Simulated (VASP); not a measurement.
Here is the system:

```yaml
crystal:
  lattice:
    - [0.00000, 1.99419, 1.99419]
    - [1.99919, -0.00500, 1.99919]
    - [1.99919, 1.99919, -0.00500]
  atoms:
    - { symbol: Li, position: [0.00000, 0.00000, 0.00000] }
    - { symbol: H, position: [0.50000, 0.50000, 0.50000] }
```

Method: PBE GGA, VASP's PBE PAW potentials (set 64) (plane waves; VASP 6.6.1). Numerical set-up: 600 eV cut-off, 10×10×10 Γ-centred mesh, Gaussian smearing of 0.050 eV, potentials Li_sv H.

Q: What does the run give for the energy per atom (σ→0)?

A: 
The energy per atom (σ→0) comes out as -3.064 eV/atom.

Total energies compare only between runs with the same potentials, cut-off and functional.

The compound is LiH in the rock salt structure. This cell was strained or had an atom moved on purpose.
